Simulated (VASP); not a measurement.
Given:

```
Ag2O
1.0
    4.74412     0.00000     0.00000
    0.00000     4.74412     0.00000
    0.00000     0.00000     4.74412
Ag O
4 2
Direct
  0.75000   0.25000   0.75000
  0.25000   0.75000   0.75000
  0.75000   0.75000   0.25000
  0.25000   0.25000   0.25000
  0.00000   0.00000   0.00000
  0.50000   0.50000   0.50000
```

Level of theory: PBE GGA with D3 dispersion (zero damping), VASP's PBE PAW potentials (set 64) (plane waves; VASP). Numerical set-up: 520 eV cut-off, 7×7×7 Γ-centred mesh, first-order Methfessel-Paxton smearing of 0.10 eV, potentials Ag O.

Give the stress tensor in GPa (positive for a compressed cell).

```
2.25  0.00  0.00
0.00  2.25  0.00
0.00  0.00  2.25
```
The pressure is its mean diagonal, 2.25 GPa.

The compound is Ag2O in the cuprite structure. This cell is one point of a volume scan, at 0.97 of the reference volume.
